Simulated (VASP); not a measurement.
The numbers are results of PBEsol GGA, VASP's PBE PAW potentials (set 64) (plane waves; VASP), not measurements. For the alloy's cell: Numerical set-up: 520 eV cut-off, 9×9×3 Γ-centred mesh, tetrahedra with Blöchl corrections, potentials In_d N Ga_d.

```
end member         E (eV/atom)  V (Å³/atom)  gap (eV)
-----------------  -----------  -----------  --------
GaN (zinc blende)      -6.5613        11.36      1.73
InN (zinc blende)      -5.7788        15.52      0.00
```

An ordered cell with a fraction 0.25 of the second end member relaxes to

```
Ga3InN4
1.0
    0.00000     2.30616     2.30616
    2.30616     0.00000     2.30616
    9.27051     9.27051    -0.04586
In N Ga
1 4 3
Direct
  0.00196   0.00196   0.99853
  0.22489   0.22489   0.08133
  0.24249   0.24249   0.31813
  0.25658   0.25658   0.55756
  0.27108   0.27108   0.79669
  0.98686   0.98686   0.25985
  0.00116   0.00116   0.49913
  0.01497   0.01497   0.73877
```

Unless said otherwise, spin-orbit coupling is left out, though it shifts the bands of the heavy elements here.

**Question.** Estimate the mixing energy, the deviation from a linear volume and the gap.

**Answer.** Its energy is -6.3073 eV/atom, so the mixing energy is 58 meV/atom. The volume of 12.36 Å³/atom lies -0.3 % from the linear mean. The cell is gapped, 0.56 eV.
